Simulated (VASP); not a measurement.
Input:

```xyz
3
Lattice="2.1643 -3.7487 0.0000 2.1643 3.7487 0.0000 0.0000 0.0000 5.9665" Properties=species:S:1:pos:R:3 pbc="T T T"
Te     2.7723    -2.6957     3.9777
Te     3.1127     0.0000     0.0000
Te     2.7723     2.6957     1.9888
```

The numbers are results of PBEsol GGA, VASP's PBE PAW potentials (set 64) (plane waves; VASP), not measurements. Run with 480 eV cut-off, 6×6×4 Γ-centred mesh, Gaussian smearing of 0.050 eV, potentials Te.

Each relaxation starts from this cell; other phases were not tried.

Q: The cell is relaxed at 15 GPa. What happens?

A: The volume per atom goes from 32.27 to 24.05 Å³ (-25.5 %), and the cell becomes a = 3.5518 Å, b = 3.5518 Å, c = 6.6040 Å, α = 90.00°, β = 90.00°, γ = 120.00°. The atoms' position parameter goes from 0.281 to 0.333, or 1/3 within the relaxation's accuracy. The separate helical chains are thus lost: each atom has six equal nearest neighbours, and the symmetry rises from P3_121 to rhombohedral R-3m in effect.

Failed runs are left out, and for metals the shear rows, which the mesh's noise covers.

The starting cell is trigonal Te, made of helical chains.
